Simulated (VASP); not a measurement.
Computed with PBEsol GGA, VASP's PBE PAW potentials (set 64) (plane waves; VASP).

The input files of a VASP run:

**INCAR**
```
SYSTEM  =  ZnSnO3
PREC  =  Accurate; ENCUT  =  520; LREAL  =  .False.
LASPH  =  .True.
EDIFF  =  1E-7; NELM  =  100; ALGO  =  Normal
LMAXMIX  =  4
ISMEAR  =  0; SIGMA  =  0.01
GGA  =  PS
ISIF  =  2
LWAVE  =  .False.; LCHARG  =  .False.
DIPOL  =  0.123 0.137 0.151
LCALCPOL  =  .True.
```

### KPOINTS
```
Automatic mesh
0
Gamma
6 6 6
0 0 0
```

### POSCAR
```
ZnSnO3
1
    2.6451245510     1.5271634768     4.6746036982
   -2.6451245510     1.5271634768     4.6746036982
    0.0000000000    -3.0543269538     4.6746036982
Zn Sn O
2 2 6
Direct
  0.2843042390   0.2843042390   0.2843042390
  0.7843042390   0.7843042390   0.7843042390
  0.0022241146   0.0022241146   0.0022241146
  0.5022241146   0.5022241146   0.5022241146
  0.8946211335   0.2114699577   0.6059705552
  0.6059705552   0.8946211335   0.2114699577
  0.2114699577   0.6059705552   0.8946211335
  0.1059705552   0.7114699577   0.3946211335
  0.7114699577   0.3946211335   0.1059705552
  0.3946211335   0.1059705552   0.7114699577
```

POTCAR, in this order: Zn Sn_d O (PBE.64 set). Program: vasp_std.

Output

### OUTCAR
```
 ion  position               nearest neighbor table
   1  0.284  0.284  0.284-   6 2.00   7 2.00   5 2.00   8 2.32   9 2.32  10 2.32   4 3.06   3 3.14
                             3 3.14   3 3.14
   2  0.784  0.784  0.784-  10 2.00   8 2.00   9 2.00   7 2.32   5 2.32   6 2.32   3 3.06   4 3.14
                             4 3.14   4 3.14
   3  0.002  0.002  0.002-   9 2.05   8 2.05  10 2.05   7 2.11   5 2.11   6 2.11   2 3.06   1 3.14
                             1 3.14   1 3.14
   4  0.502  0.502  0.502-   5 2.05   7 2.05   6 2.05   8 2.11   9 2.11  10 2.11   1 3.06   2 3.14
                             2 3.14   2 3.14
   5  0.895  0.211  0.606-   1 2.00   4 2.05   3 2.11   2 2.32
   6  0.606  0.895  0.211-   1 2.00   4 2.05   3 2.11   2 2.32
   7  0.211  0.606  0.895-   1 2.00   4 2.05   3 2.11   2 2.32
   8  0.106  0.711  0.395-   2 2.00   3 2.05   4 2.11   1 2.32
   9  0.711  0.395  0.106-   2 2.00   3 2.05   4 2.11   1 2.32
  10  0.395  0.106  0.711-   2 2.00   3 2.05   4 2.11   1 2.32
  LATTYP: Found a trigonal (rhomboedric) cell.
 ALAT       =     5.5839799346
 COS(alpha) =     0.5512188690
 Subroutine PRICEL returns:
 Original cell was already a primitive cell.
 Subroutine GETGRP returns: Found  6 space group operations
The static configuration has the point symmetry C_3 .
 The point group associated with its full space group is C_3v.
The dynamic configuration has the point symmetry C_3 .
 Subroutine INISYM returns: Found  6 space group operations
...
```

File OSZICAR:
```
       N       E                     dE             d eps       ncg     rms          rms(c)
DAV:   1     0.122686082356E+04    0.12269E+04   -0.41499E+04  3428   0.263E+03
DAV:   2     0.185537934865E+03   -0.10413E+04   -0.10059E+04  3376   0.717E+02
DAV:   3    -0.483022195630E+02   -0.23384E+03   -0.22826E+03  3612   0.271E+02
DAV:   4    -0.662741113833E+02   -0.17972E+02   -0.17743E+02  4048   0.818E+01
DAV:   5    -0.668075018039E+02   -0.53339E+00   -0.53129E+00  3968   0.146E+01    0.196E+01
DAV:   6    -0.582456298774E+02    0.85619E+01   -0.26922E+01  6092   0.931E+01    0.997E+00
DAV:   7    -0.589669377214E+02   -0.72131E+00   -0.93988E+00  3584   0.163E+01    0.671E+00
DAV:   8    -0.590047407469E+02   -0.37803E-01   -0.28733E+00  5108   0.149E+01    0.298E+00
DAV:   9    -0.587888487338E+02    0.21589E+00   -0.80610E-01  5804   0.132E+01    0.610E-01
DAV:  10    -0.587969763617E+02   -0.81276E-02   -0.14137E-01  3832   0.254E+00    0.193E-01
DAV:  11    -0.587974438800E+02   -0.46752E-03   -0.68663E-03  4628   0.134E+00    0.167E-01
DAV:  12    -0.587971052658E+02    0.33861E-03   -0.19300E-03  5128   0.567E-01    0.377E-02
DAV:  13    -0.587971386131E+02   -0.33347E-04   -0.31400E-04  3668   0.129E-01    0.109E-02
DAV:  14    -0.587971406280E+02   -0.20149E-05   -0.15967E-05  5216   0.296E-02    0.102E-02
DAV:  15    -0.587971397524E+02    0.87562E-06   -0.76620E-06  5128   0.301E-02    0.287E-03
DAV:  16    -0.587971396034E+02    0.14900E-06   -0.55004E-07  3200   0.597E-03    0.136E-03
DAV:  17    -0.587971395947E+02    0.86347E-08   -0.15103E-07  2044   0.334E-03
   1 F= -.58797140E+02 E0= -.58797140E+02  d E =-.260509E-36
```

**OUTCAR**
```
------------------------ aborting loop because EDIFF is reached ----------------------------------------
  FORCE on cell =-STRESS in cart. coord.  units (eV):
  Direction    XX          YY          ZZ          XY          YZ          ZX
  --------------------------------------------------------------------------------------
  Total       -0.1901152     -0.1901152     -0.1268180      0.0000000      0.0000000      0.0000000
  in kB       -2.6884359     -2.6884363     -1.7933441      0.0000000      0.0000000      0.0000000
  external PRESSURE =      -2.3900721 kB  Pullay stress =       0.0000000 kB
  volume of cell :      113.30
      direct lattice vectors                 reciprocal lattice vectors
     2.645124551  1.527163477  4.674603698     0.189027016  0.109134791  0.071307293
    -2.645124551  1.527163477  4.674603698    -0.189027016  0.109134791  0.071307293
     0.000000000 -3.054326954  4.674603698     0.000000000 -0.218269582  0.071307293
 POSITION                                       TOTAL-FORCE (eV/Angst)
 -----------------------------------------------------------------------------------
      0.00000     -0.00000      3.98703         0.000000     -0.000000      0.017941
      0.00000     -0.00000     10.99893         0.000000     -0.000000      0.017941
      0.00000     -0.00000      0.03119         0.000000     -0.000000      0.000821
      0.00000     -0.00000      7.04310         0.000000     -0.000000      0.000821
      1.80702     -0.16165      8.00321         0.000374     -0.013825     -0.006254
     -0.76352      1.64575      8.00321         0.011785      0.007237     -0.006254
     -1.04350     -1.48410      8.00321        -0.012160      0.006588     -0.006254
     -1.60162      0.04306      5.66591         0.012160      0.006588     -0.006254
      0.83810      1.36551      5.66591        -0.000374     -0.013825     -0.006254
      0.76352     -1.40858      5.66591        -0.011785      0.007237     -0.006254
 -----------------------------------------------------------------------------------
    total drift:                                0.000000     -0.000005     -0.001228
  FREE ENERGIE OF THE ION-ELECTRON SYSTEM (eV)
  ---------------------------------------------------
  free  energy   TOTEN  =       -58.7971395947 eV

  energy  without entropy=      -58.7971395947  energy(sigma->0) =      -58.79713959

            Ionic dipole moment: p[ion]=(     3.25879     5.64440    19.27316 ) |e| Angst

 Total electronic dipole moment: p[elc]=(     0.00000    -0.00000    12.02254 ) |e| Angst
```
(Selected blocks of OUTCAR.)

The structure comes from a computed database's ZnSnO3 entry (R3c); how it stands against other phases isn't given here. It was relaxed first.
